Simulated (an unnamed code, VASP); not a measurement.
**One calculation of Y2MgC2, two programs**

```
Y Mg C
1.0
     4.22121    0.00000    0.00000
    -2.11061    3.65568    0.00000
     0.00000    0.00000    5.33780
Y Mg C
2 1 2
Cartesian
  0.0000 2.4371 1.4928
  2.1106 1.2186 3.8450
  0.0000 0.0000 0.0000
  0.0000 2.4371 4.1562
  2.1106 1.2186 1.1816
```

Change from the starting cell: species swapped into the Nb2CS2 type (P-3m1, No. 164).

Alike in both runs: task relaxation of cell and atoms; functional PBE; k mesh 12 × 12 × 8; occupations gaussian, width 0.1 eV; no spin polarisation.

```csv
,VASP,unnamed code
version,VASP 6.6.1,unnamed code
potentials or method,"VASP PAW PBE potentials, release 64 (Y_sv, Mg, C)","scalar-relativistic, plane waves, PAW"
plane-wave cutoff (eV),600,420
valence electrons in the cell,32,40
```

```csv
,VASP,unnamed code,unnamed code less VASP
"gap on the k mesh at the Fermi level, each at its own relaxed structure (eV)",none,none,-
relaxed volume (Å³/atom),16.47,16.50,+0.028
relaxed cell length with the largest relative difference (Å),5.322,5.326,+0.0037
```

A gap of «none» marks a metal or a gap that the smearing closes. The two sets of potentials don't hold the same shells in valence.

How long it took:

- unnamed code: 55 s of wall time on 1 thread of an Arm Neoverse V2, started by `dft run input.yaml --threads 1 --pin off --max-ram 2048MiB --backend cpu --events-out ev --progress --plain --runs-dir out`.

Each time is that of a single run on a host shared with other jobs, which can slow it. The unnamed code's time covers its whole relaxation, of 5 steps. The unnamed code was a development build. These times show the scale of the cost.
